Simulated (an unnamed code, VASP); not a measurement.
**Cross-check of B16SbP15 between VASP and the unnamed code**

Wanted: the spread between two codes on one cell, functional and k mesh. The cell is taken from a series of runs on this material, whose earlier steps may have relaxed, scaled, displaced or heated it; both programs get it as it stands.

Calculated with the unnamed code; plane waves, with VASP 6.6.1 beside it; HSE06.

## Step 1: Starting point

The cell holds 32 atoms: 16 B, 1 Sb and 15 P. Cell: a = 7.860 Å, b = 7.860 Å, c = 7.860 Å, α = 109.5°, β = 109.5°, γ = 109.5°. It derives from BP. Nearest the centre at fractional (0.000, 0.250, 0.000): Sb17 at 0.00 Å, B1 at 2.16 Å, B16 at 2.16 Å, B5 at 2.16 Å, B2 at 2.16 Å, P20 at 3.25 Å, P23 at 3.25 Å, P24 at 3.25 Å.

## Step 2: VASP: single point, HSE06

With cell and atoms fixed, the geometry can't cause a difference; cores, projectors, grids and the points listed under the comparison can.

Lines of VASP's logs that name or quote its potential files are left out.

The run reads the wave functions of an earlier VASP run, which isn't shown here.

INCAR reads:

```
SYSTEM = B16SbP15
PREC = Accurate
ENCUT = 420
EDIFF = 1E-06
NELM = 100
ISMEAR = 0
SIGMA = 0.01
LREAL = Auto
ALGO = Normal
LHFCALC = .TRUE.
AEXX = 0.25
GGA = PE
HFSCREEN = 0.208
LASPH = .TRUE.
NBANDS = 86
PRECFOCK = Fast
LORBIT = 11
LWAVE = .FALSE.
LCHARG = .FALSE.
ISIF = 2
```

POSCAR reads:

```
B16SbP15
1.0
   -4.5380000000      4.5380000000     -4.5380000000
    4.5380000000      4.5380000000      4.5380000000
    4.5380000000     -4.5380000000     -4.5380000000
B Sb P
16 1 15
Direct
    0.0000000000      0.9752282594      0.0000000000
    0.2747717406      0.5247717406      0.2747717406
    0.5019879638      0.0040662996      0.5019879638
    0.7479216642      0.4959337004      0.7479216642
    0.7252282594      0.2500000000      0.0000000000
    0.0000000000      0.7480120362      0.2520783358
    0.2520783358      0.2500000000      0.4980120362
    0.5019879638      0.7519879638      0.7540662996
    0.4980120362      0.5020783358      0.0000000000
    0.7479216642      0.9979216642      0.2459337004
    0.0000000000      0.5020783358      0.4980120362
    0.2459337004      0.9979216642      0.7479216642
    0.2520783358      0.7480120362      0.0000000000
    0.4980120362      0.2500000000      0.2520783358
    0.7540662996      0.7519879638      0.5019879638
    0.0000000000      0.2500000000      0.7252282594
    0.0000000000      0.2500000000      0.0000000000
    0.2545930360      0.7559834307      0.2545930360
    0.5000000000      0.2500000000      0.5000000000
    0.7486096053      0.7440165693      0.7486096053
    0.7454069640      0.5013903947      0.0000000000
    0.0000000000      0.9954069640      0.2513903947
    0.2545930360      0.5045930360      0.5059834307
    0.4940165693      0.9986096053      0.7486096053
    0.5000000000      0.7500000000      0.0000000000
    0.7454069640      0.2500000000      0.2513903947
    0.0000000000      0.7500000000      0.5000000000
    0.2513903947      0.2500000000      0.7454069640
    0.2513903947      0.9954069640      0.0000000000
    0.5059834307      0.5045930360      0.2545930360
    0.7486096053      0.9986096053      0.4940165693
    0.0000000000      0.5013903947      0.7454069640
```

KPOINTS reads:

```
Automatic mesh
0
Gamma
2 2 2
0 0 0
```

PAW data sets: B, Sb and P (PBE family, release 64).

Command:

```sh
> export OMP_NUM_THREADS=3
> mpirun -np 1 vasp_std
```

Numbers of over 12 decimals in the logs are rounded to 6 here.

The log of the run:

```text
[banner, memory and clock lines left out]
running    1 mpi-ranks, on    1 nodes
[...]
Offloading initialized ...    1 GPUs detected
[...]
LDA part: xc-table for (Slater+PW92), standard interpolation
 found WAVECAR, reading the header
 POSCAR, INCAR and KPOINTS ok, starting setup
[...]
reading WAVECAR
 the WAVECAR file was read successfully
 initial charge from wavefunction
 entering main loop
       N       E                     dE             d eps       ncg     rms          rms(c)
DAV:   1    -0.233502241560E+03   -0.23350E+03   -0.56458E+00   540   0.750E+00    0.223E+01
DAV:   2    -0.233548704116E+03   -0.46463E-01   -0.18450E-01   592   0.133E+00    0.156E+01
DAV:   3    -0.233544691890E+03    0.40122E-02   -0.71692E-03   620   0.256E-01    0.984E+00
DAV:   4    -0.233542637170E+03    0.20547E-02   -0.84409E-04   566   0.993E-02    0.590E+00
[...]
DAV:   8    -0.233541562520E+03    0.23082E-04   -0.87907E-06   572   0.106E-02    0.734E-01
DAV:   9    -0.233541556873E+03    0.56472E-05   -0.28990E-06   438   0.625E-03    0.436E-01
DAV:  10    -0.233541556398E+03    0.47497E-06   -0.12502E-06   332   0.398E-03
   1 F= -.23354156E+03 E0= -.23354156E+03  d E =-.872684E-13
```

From OUTCAR (step 2):

```text
  Total        6.7159105      6.7159105      6.7159105      0.0000000      0.0000000      0.0000000
  in kB       28.7847205     28.7847205     28.7847205      0.0000000      0.0000000      0.0000000
  external PRESSURE =      28.7847205 kB  Pullay stress =       0.0000000 kB

 POSITION                                       TOTAL-FORCE (eV/Angst)
 -----------------------------------------------------------------------------------
      4.42559      4.42559      4.42559         0.013620      0.013620      0.013620
      2.38141      2.38141     -0.11241        -0.013620     -0.013620      0.013620
      0.01845      0.01845     -4.53759         0.002057      0.002057      0.005727
      2.25055      2.25055     -4.53759        -0.002057     -0.002057      0.005727
     -2.15659      4.42559     -2.15659        -0.013620      0.013620     -0.013620
      4.53841      2.25055      2.25055         0.005727     -0.002057     -0.002057
      2.25055      0.01845     -2.26941        -0.002057      0.002057     -0.005727
      4.55645      2.26859     -2.28745         0.002057     -0.005727     -0.002057
      0.01845      4.53841      0.01845         0.002057      0.005727      0.002057
      2.25055      6.80659      0.01845        -0.002057     -0.005727      0.002057
      4.53841      0.01845      0.01845         0.005727      0.002057      0.002057
      6.80659      2.25055      0.01845        -0.005727     -0.002057      0.002057
      2.25055      4.53841      2.25055        -0.002057      0.005727     -0.002057
      0.01845      2.25055     -2.26941         0.002057     -0.002057     -0.005727
[...]
-----------------------------------------------------------------------------------
    total drift:                               -0.000034     -0.000008     -0.000020

  FREE ENERGIE OF THE ION-ELECTRON SYSTEM (eV)
  ---------------------------------------------------
  free  energy   TOTEN  =      -233.5415563978 eV

  energy  without entropy=     -233.5415563978  energy(sigma->0) =     -233.54155640

[... 3 further parts left out ...]
[key lines of the parts left out:]
E-fermi :   7.5014
```

The run ends at a pressure of 2.88 GPa, with forces up to 0.024 eV/Å.

## Step 3: unnamed code: single point, HSE06

The unnamed code runs on its PAW soft_1 files.

The same cell, functional and mesh now go to the unnamed code, which takes its cutoff from its data sets.

input.yaml reads:

```yaml
crystal:
  lattice:
    - [-4.538, 4.538, -4.538]
    - [4.538, 4.538, 4.538]
    - [4.538, -4.538, -4.538]
  atoms:
    - { symbol: B, position: [0.0, -0.0247717406, 0.0] }
    - { symbol: B, position: [0.2747717406, 0.5247717406, 0.2747717406] }
    - { symbol: B, position: [0.5019879638, 0.0040662996, 0.5019879638] }
    - { symbol: B, position: [0.7479216642, 0.4959337004, 0.7479216642] }
    - { symbol: B, position: [0.7252282594, 0.25, 0.0] }
    - { symbol: B, position: [0.0, 0.7480120362, 0.2520783358] }
    - { symbol: B, position: [0.2520783358, 0.25, 0.4980120362] }
    - { symbol: B, position: [0.5019879638, 0.7519879638, 0.7540662996] }
    - { symbol: B, position: [0.4980120362, 0.5020783358, 0.0] }
    - { symbol: B, position: [0.7479216642, -0.0020783358, 0.2459337004] }
    - { symbol: B, position: [0.0, 0.5020783358, 0.4980120362] }
    - { symbol: B, position: [0.2459337004, -0.0020783358, 0.7479216642] }
    - { symbol: B, position: [0.2520783358, 0.7480120362, 0.0] }
    - { symbol: B, position: [0.4980120362, 0.25, 0.2520783358] }
    - { symbol: B, position: [0.7540662996, 0.7519879638, 0.5019879638] }
    - { symbol: B, position: [0.0, 0.25, 0.7252282594] }
    - { symbol: Sb, position: [0.0, 0.25, 0.0] }
    - { symbol: P, position: [0.254593036, 0.7559834307, 0.254593036] }
    - { symbol: P, position: [0.5, 0.25, 0.5] }
    - { symbol: P, position: [0.7486096053, 0.7440165693, 0.7486096053] }
    - { symbol: P, position: [0.745406964, 0.5013903947, 0.0] }
    - { symbol: P, position: [0.0, -0.004593036, 0.2513903947] }
    - { symbol: P, position: [0.254593036, 0.504593036, 0.5059834307] }
    - { symbol: P, position: [0.4940165693, -0.0013903947, 0.7486096053] }
    - { symbol: P, position: [0.5, 0.75, 0.0] }
    - { symbol: P, position: [0.745406964, 0.25, 0.2513903947] }
    - { symbol: P, position: [0.0, 0.75, 0.5] }
    - { symbol: P, position: [0.2513903947, 0.25, 0.745406964] }
    - { symbol: P, position: [0.2513903947, -0.004593036, 0.0] }
    - { symbol: P, position: [0.5059834307, 0.504593036, 0.254593036] }
    - { symbol: P, position: [0.7486096053, -0.0013903947, 0.4940165693] }
    - { symbol: P, position: [0.0, 0.5013903947, 0.745406964] }
kpoints:
  mp_grid: { grid: [2, 2, 2] }
hamiltonian:
  xc: hse06
  pseudopotentials: { kind: paw, paw: { folder: soft_1 } }
scf:
  occupations: { method: fixed }
  n_extra_bands: 7
output:
  eigenvalues: true
```

Command:

```sh
> dft run input.yaml --threads 4 --pin off --max-ram 17510MiB --backend cpu --events-out ev --progress --plain --runs-dir out
```

The log of the run:

```text
scf.n_extra_bands = 7 over 69 filled bands (N_el = 138.0): the run solves 76 bands
Engine: dft, aarch64-unknown-linux-gnu
Pseudopotentials: kind: paw
Pseudopotential: B, paw, valence charge 3, recommended cutoff 420 eV (normal), soft_1/B.paw
Pseudopotential: Sb, paw, valence charge 15, recommended cutoff 420 eV (normal), soft_1/Sb.paw
Pseudopotential: P, paw, valence charge 5, recommended cutoff 420 eV (normal), soft_1/P.paw
Functional definition: HSE06
  parameter a = 0.25
  parameter omega = 0.11/bohr
  exchange = pbe_x - a*pbe_x_sr(omega) + a*exact_x_sr(omega)
  correlation = pbe_c
davidson cushion auto → on  (no smearing: the cushion is to keep the highest requested band from converging to the state above it; pin scf.eigensolver.cushion to override)
Crystal: 32 atoms, lattice volume = 373.812 Å³
Basis set: ecut = 420 eV, 7395 PW (Γ)
Bands: 76, of which v1, the nominal top of the filled ones, is band 69 counted from 1 (68 counted from 0)
Symmetry: 24 space group operations
Space group: I-43m (ITA 217), of the structure as read, at distance tolerance 7.2e-5 Å
k-points: 3 of 8
Non-local potential: B, projectors of the file, l = 0: 2, l = 1: 2, l = 2: 1
Non-local potential: Sb, projectors of the file, l = 0: 2, l = 1: 2, l = 2: 2, l = 3: 1
Non-local potential: P, projectors of the file, l = 0: 2, l = 1: 2, l = 2: 1
PAW form: soft (Blöchl's): semilocal exchange-correlation on the pseudo side does not see the compensation charge
PAW frozen core: B, regenerated for the run's functional, and the local potential with it (the file was generated under x = pbe(κ = 0.804, μ = 0.219515), c = pbe(β = 0.066725))
PAW frozen core: Sb, regenerated for the run's functional, and the local potential with it (the file was generated under x = pbe(κ = 0.804, μ = 0.219515), c = pbe(β = 0.066725))
PAW frozen core: P, regenerated for the run's functional, and the local potential with it (the file was generated under x = pbe(κ = 0.804, μ = 0.219515), c = pbe(β = 0.066725))
PAW one-centre angular grid: B, 110 points (default); XC on 64 Gauss nodes
PAW one-centre angular grid: Sb, 590 points (default); XC on 64 Gauss nodes
PAW one-centre angular grid: P, 110 points (default); XC on 64 Gauss nodes
Initial density: superposition of atomic densities (chi_scale 0.1, normalization cell, long waves kept (reshape's long-wave potential 0.02 eV rms))
Initial wavefunctions: pseudopotential atomic-orbital guess
Functional: x = pbe(κ = 0.804, μ = 0.219515), c = pbe(β = 0.066725), warm-up for x = pbe(κ = 0.804, μ = 0.219515) + 0.25 (exact − pbe) at short range (hse, ω = 0.207870 Å⁻¹), c = pbe(β = 0.066725); HSE06 as pw.x's `hse` composes it (authors' and Libxc's form: `xc: wpbeh`)
SCF iter   1: F=—  HF=-20337.324208 eV  |F-HF|=—  |Δ(HF+E_count)|=         —  Δρ=9.49e-2  dr2=3.90e1  ethr=1.00e-1  ⟨swp⟩=4.3  Hψ=911  notcnv=0
preconditioner: auto → none  [insulator: Δε(μ)=2.025 eV  Ē_g=9.408 eV  n_scr=78 (ndim 8)  ℏωp=21.7 eV  f_vac=0.000]
iter 2 solved again at ethr=1.77e-3 eV; its pass at ethr=2.82e-2 eV (dr2=2.44e0 eV) is discarded
SCF iter   2: F=—  HF=-20325.901300 eV  |F-HF|=—  |Δ(HF+E_count)|=    1.14e1  Δρ=3.05e-2  dr2=2.66e0  ethr=1.77e-3  ⟨swp⟩=3.7  Hψ=1180  notcnv=0
SCF iter   3: F=—  HF=-20325.237083 eV  |F-HF|=—  |Δ(HF+E_count)|=   6.64e-1  Δρ=1.27e-2  dr2=3.67e-1  ethr=1.77e-3  ⟨swp⟩=3.0  Hψ=514  notcnv=0
SCF iter   4: F=—  HF=-20325.224629 eV  |F-HF|=—  |Δ(HF+E_count)|=   1.25e-2  Δρ=2.76e-3  dr2=8.31e-2  ethr=2.66e-4  ⟨swp⟩=4.0  Hψ=641  notcnv=0
SCF iter   5: F=—  HF=-20325.208337 eV  |F-HF|=—  |Δ(HF+E_count)|=   1.63e-2  Δρ=1.30e-3  dr2=1.52e-2  ethr=6.02e-5  ⟨swp⟩=4.3  Hψ=676  notcnv=0
SCF iter   6: F=—  HF=-20325.205307 eV  |F-HF|=—  |Δ(HF+E_count)|=   3.03e-3  Δρ=3.33e-4  dr2=2.51e-4  ethr=1.10e-5  ⟨swp⟩=3.7  Hψ=618  notcnv=0
SCF iter   7: F=-20325.205425 eV  HF=-20325.205474 eV  |F-HF|=4.88e-5  |Δ(HF+E_count)|=   1.67e-4  Δρ=1.51e-4  dr2=9.80e-5  ethr=1.82e-7  ⟨swp⟩=5.7  Hψ=806  notcnv=0
SCF 1 stopped early in 7 iterations: F = -20325.205425 eV  dr2 = 9.80e-5
  greatest PAW one-centre occupation: 0.995 electrons in one spin orbital (limit 2), on the Sb atom at site 16 (counted from 0), in its partial waves of l = 2
Initial density: handed on by an earlier stage of this run
Initial wavefunctions: those handed on with the density
Functional: x = pbe(κ = 0.804, μ = 0.219515) + 0.25 (exact − pbe) at short range (hse, ω = 0.207870 Å⁻¹), c = pbe(β = 0.066725); HSE06 as pw.x's `hse` composes it (authors' and Libxc's form: `xc: wpbeh`)
Exchange kernel: α = 0.2500, screened, ω = 0.2079 Å⁻¹, Wigner–Seitz truncation, v(0) = 1028.1591 eV·Å³, q-mesh 2×2×2, nearest image of the exchange supercell L = 15.72 Å, pair-density grid 32×32×32, without the augmentation charges, whose exchange is taken in its separable form by FFT convolution over the k-point mesh (sized by the pseudopotential files, 45×45×45 at the most), smooth part of the exact exchange by density-matrix convolution
Frozen-core exchange: fock
SCF iter   1: F=—  HF=-20340.184407 eV  |F-HF|=—  |Δ(HF+E_count)|=         —  Δρ=4.60e-3  dr2=4.78e-2  ethr=7.10e-7  ⟨swp⟩=8.3  Hψ=1442  notcnv=0
preconditioner: auto → none  [insulator: Δε(μ)=1.859 eV  Ē_g=10.514 eV  n_scr=78 (ndim 8)  ℏωp=21.7 eV  f_vac=0.000]
SCF iter   2: F=—  HF=-20340.166311 eV  |F-HF|=—  |Δ(HF+E_count)|=   1.81e-2  Δρ=1.65e-3  dr2=1.50e-2  ethr=7.10e-7  ⟨swp⟩=5.3  Hψ=942  notcnv=0
SCF iter   3: F=—  HF=-20340.162665 eV  |F-HF|=—  |Δ(HF+E_count)|=   3.65e-3  Δρ=3.48e-4  dr2=3.61e-3  ethr=7.10e-7  ⟨swp⟩=4.3  Hψ=823  notcnv=0
SCF iter   4: F=—  HF=-20340.211443 eV  |F-HF|=—  |Δ(HF+E_count)|=   4.88e-2  Δρ=6.06e-4  dr2=1.10e-3  ethr=1.84e-7  ⟨swp⟩=5.3  Hψ=1073  notcnv=0
SCF iter   5: F=—  HF=-20340.211051 eV  |F-HF|=—  |Δ(HF+E_count)|=   3.92e-4  Δρ=8.52e-5  dr2=2.58e-4  ethr=1.84e-7  ⟨swp⟩=3.0  Hψ=717  notcnv=0
SCF iter   6: F=-20340.212549 eV  HF=-20340.212575 eV  |F-HF|=2.61e-5  |Δ(HF+E_count)|=   1.52e-3  Δρ=1.29e-4  dr2=5.43e-5  ethr=2.44e-8  ⟨swp⟩=5.0  Hψ=898  notcnv=0
SCF 2 stopped early in 6 iterations: F = -20340.212549 eV  dr2 = 5.43e-5
hybrid outer 1: dexx = +5.870e-2 eV, tail = 1.55e-4 eV
Exchange kernel: α = 0.2500, screened, ω = 0.2079 Å⁻¹, Wigner–Seitz truncation, v(0) = 1028.1591 eV·Å³, q-mesh 2×2×2, nearest image of the exchange supercell L = 15.72 Å, pair-density grid 32×32×32, without the augmentation charges, whose exchange is taken in its separable form by FFT convolution over the k-point mesh (sized by the pseudopotential files, 45×45×45 at the most), smooth part of the exact exchange by density-matrix convolution
Frozen-core exchange: fock
SCF iter   1: F=—  HF=-20340.211838 eV  |F-HF|=—  |Δ(HF+E_count)|=         —  Δρ=3.07e-5  dr2=4.66e-6  ethr=5.61e-7  ⟨swp⟩=2.0  Hψ=504  notcnv=0
preconditioner: auto → none  [insulator: Δε(μ)=1.905 eV  Ē_g=10.535 eV  n_scr=78 (ndim 8)  ℏωp=21.7 eV  f_vac=0.000]
SCF iter   2: F=—  HF=-20340.211837 eV  |F-HF|=—  |Δ(HF+E_count)|=   5.47e-7  Δρ=1.16e-5  dr2=9.39e-7  ethr=3.11e-9  ⟨swp⟩=4.3  Hψ=736  notcnv=0
SCF iter   3: F=—  HF=-20340.211839 eV  |F-HF|=—  |Δ(HF+E_count)|=   1.86e-6  Δρ=6.21e-6  dr2=2.17e-7  ethr=3.90e-10  ⟨swp⟩=4.7  Hψ=667  notcnv=0  defer=1
iter 4 solved again at ethr=3.99e-12 eV; its pass at ethr=1.26e-10 eV (dr2=5.51e-9 eV) is discarded
SCF iter   4: F=-20340.211839 eV  HF=-20340.211839 eV  |F-HF|=3.92e-9  |Δ(HF+E_count)|=   5.98e-8  Δρ=1.18e-6  dr2=1.16e-8  ethr=3.99e-12  ⟨swp⟩=3.0  Hψ=1254  notcnv=0
SCF 3 converged in 4 iterations: F = -20340.211839 eV  dr2 = 1.16e-8
hybrid outer 2: dexx = +2.445e-6 eV, tail = 2.82e-8 eV, Δε = 1.37e-3 eV (about 3.82e-5 eV left of the loop's levels)
hybrid SCF converged: 2 outer / 10 inner (+7 warm-up), last move |dexx| = 2.44e-6 eV, tail = 2.82e-8 eV
Stability not checked: this state was not tested for a lower state beside it, because the functional holds exact exchange (a hybrid, or Hartree-Fock), whose exchange loop this test does not read (fock_operator; see scf.lower_state_search)
Free energy (F): -20340.211839 eV
Frozen-core exchange: fock
Harris-Foulkes:  -20340.211839 eV  (|F-HF|=3.92e-9)
Internal energy: -20340.211839 eV  (E = F + TS)
E sigma→0 (E₀):  -20340.211839 eV
Fermi energy:    9.468794 eV
--- Per-component energies (eV) ---
  E_band       = 67.330517
  E_kinetic    = 2042.713416
  E_local      = -2778.358250  (includes V_loc(G=0)·N_el)
  E_nonlocal   = 985.735357
  E_hartree    = 1077.558619
  E_xc         = -1413.915382
  E_vxc        = -1342.346729  (∫ρ·V_xc dr)
  E_exx        = -253.740089  (= α·E_x^exact, valence–valence)
  E_paw        = -14256.183608  (= ΣΔE_a)
  E_vpaw       = -488.050861  (= ΣTr[D̂ρ^β])
  E_aug_tail   = 0.000226  (compensation charges beyond the density's cutoff)
  E_ewald      = -5742.711761
  E_core_change = -1.310368  (= ΣΔE_core)
  E_smearing   = -0.000000  (= −TS)
  E_closure    = -0.000000  (closes the sum)
  Σ components = -20340.211839   (vs F -20340.211839, Δ=0.00e0)
--- Band table (eV) ---
  k-point 0: bands = [... 65 lower, 7.7708, 9.4688, 9.4688, 9.4688, 11.3741, 11.3741, 11.3741, 11.6738, ... 3 higher]
  k-point 1: bands = [... 65 lower, 7.4382, 7.6647, 8.7903, 9.1315, 12.1440, 12.3679, 12.9816, 13.1383, ... 3 higher]
  k-point 2: bands = [... 65 lower, 7.3630, 8.0196, 8.0196, 8.0196, 11.8274, 11.8274, 12.0111, 12.0111, ... 3 higher]
```

It took 35 s on 4 threads of Arm Neoverse V1, shared host; peak memory 2.8 GiB.

Reading the cycles: dr2 is the Hartree energy of the density residual (eV), the measure of convergence; HF is the Harris–Foulkes estimate of the energy, which meets the free energy F at convergence.

## Step 4: Comparison

Known differences besides the potentials themselves: exact exchange at q = 0 is treated differently, which shows on coarse meshes; VASP keeps PBE cores, the unnamed code makes them for the functional; fixed occupations in the unnamed code, narrow Gaussian smearing in VASP; the data sets hold 138 valence electrons in the unnamed code (on its PAW soft_1 files) and 128 in VASP; VASP takes a coarser grid for exact exchange (PRECFOCK = Fast). Total energies have different zeros and are not compared.

Compared:

| quantity | unnamed code | VASP | difference |
| --- | --- | --- | --- |
| gap on the k mesh (eV) | 1.905 | 1.904 | +0.002 |

A gap on the mesh is an upper bound, since the band edges may lie between its points.

## Step 5: Summary of results

* difference in gap on the k mesh (single point, HSE06): 0.0016 eV

What this shows: The difference in gap on the k mesh is 0.0016 eV (single point, HSE06), within the 0.08 eV picked in this series as the mark of a large difference. The data sets hold unlike numbers of valence electrons (138 in the unnamed code and 128 in VASP), so part of the differences may come from the potentials. How closely two codes agree says nothing of how well the functional describes the real material.

[Lines on the potential files, build, host, timing and source positions are cut from VASP's logs without a mark.]

[Logs are printed without paths, hosts, clocks, repeated set-up lines and the standing remarks that a program may print on its own settings, such as how far it seeks lower states.]

[Hosts, paths, dates, database ids (printed as entryN), source tags and the programs' standing remarks are cut or masked in the printed files.]

[VASP runs that did not converge can be left out without a line of their own.]
